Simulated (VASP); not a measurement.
Level of theory: PBE GGA, VASP's PBE PAW potentials (set 64) (plane waves; VASP 6.6.1).

Input for VASP

### KPOINTS
```
Automatic mesh
0
Gamma
6 6 6
0 0 0
```

**INCAR**
```
# general
SYSTEM = Mg2Si
PREC   = Accurate
ENCUT  = 480
LREAL  = .False.
LASPH  = .True.

# electronic loop
EDIFF  = 1E-6
NELM   = 100
ALGO   = Normal

# smearing
ISMEAR = 0
SIGMA  = 0.05

# functional
GGA    = PE

# ions
IBRION = 2
NSW    = 60
ISIF   = 3
EDIFFG = -0.02

# output
LWAVE  = .False.
LCHARG = .False.
```

POSCAR:
```
Mg2Si
1
   -0.0000000000     3.1802415176     3.1802415176
    3.1802415176    -0.0000000000     3.1802415176
    3.1802415176     3.1802415176    -0.0000000000
Mg Si
2 1
Direct
  0.2500000000   0.2500000000   0.2500000000
  0.7500000000   0.7500000000   0.7500000000
  1.0000000000   0.0000000000   0.0000000000
```

POTCAR, in this order: Mg Si (PBE.64 set). Program: vasp_std.

Output

### OSZICAR
```
       N       E                     dE             d eps       ncg     rms          rms(c)
DAV:   1     0.488055222652E+01    0.48806E+01   -0.26028E+03   256   0.670E+02
DAV:   2    -0.905948852122E+01   -0.13940E+02   -0.12833E+02   384   0.632E+01
DAV:   3    -0.945548248822E+01   -0.39599E+00   -0.39599E+00   272   0.112E+01
DAV:   4    -0.945920937905E+01   -0.37269E-02   -0.37269E-02   448   0.113E+00
DAV:   5    -0.945921682059E+01   -0.74415E-05   -0.74417E-05   320   0.346E-02    0.351E+00
DAV:   6    -0.896498888173E+01    0.49423E+00   -0.12403E+00   272   0.464E+00    0.197E+00
DAV:   7    -0.889571222736E+01    0.69277E-01   -0.40301E-01   328   0.285E+00    0.917E-01
DAV:   8    -0.889562523770E+01    0.86990E-04   -0.10972E-02   264   0.775E-01    0.230E-01
DAV:   9    -0.889562266751E+01    0.25702E-05   -0.14500E-04   384   0.955E-02    0.159E-01
DAV:  10    -0.889570818932E+01   -0.85522E-04   -0.19815E-04   264   0.819E-02    0.648E-02
DAV:  11    -0.889570262064E+01    0.55687E-05   -0.82278E-06   304   0.154E-02    0.360E-02
DAV:  12    -0.889570070982E+01    0.19108E-05   -0.14173E-05   272   0.176E-02    0.522E-03
DAV:  13    -0.889570079502E+01   -0.85201E-07   -0.43278E-07   200   0.435E-03
   1 F= -.88957008E+01 E0= -.88956952E+01  d E =-.889570E+01
```

**OUTCAR**
```
------------------------ aborting loop because EDIFF is reached ----------------------------------------
  FORCE on cell =-STRESS in cart. coord.  units (eV):
  Direction    XX          YY          ZZ          XY          YZ          ZX
  --------------------------------------------------------------------------------------
  Total       -0.0148154     -0.0148154     -0.0148154     -0.0000000     -0.0000000      0.0000000
  in kB       -0.3689883     -0.3689883     -0.3689883     -0.0000000     -0.0000000      0.0000000
  external PRESSURE =      -0.3689883 kB  Pullay stress =       0.0000000 kB
  volume of cell :       64.33
      direct lattice vectors                 reciprocal lattice vectors
     0.000000000  3.180241518  3.180241518    -0.157220764  0.157220764  0.157220764
     3.180241518  0.000000000  3.180241518     0.157220764 -0.157220764  0.157220764
     3.180241518  3.180241518  0.000000000     0.157220764  0.157220764 -0.157220764
  FREE ENERGIE OF THE ION-ELECTRON SYSTEM (eV)
  ---------------------------------------------------
  free  energy   TOTEN  =        -8.8957007950 eV

  energy  without entropy=       -8.8956896621  energy(sigma->0) =       -8.89569523

 reached required accuracy - stopping structural energy minimisation
```
(Selected blocks of OUTCAR.)

The structure comes from a computed database's Mg2Si entry (Fm-3m); how it stands against other phases isn't given here. It was relaxed first. The start is the result of an earlier pass.
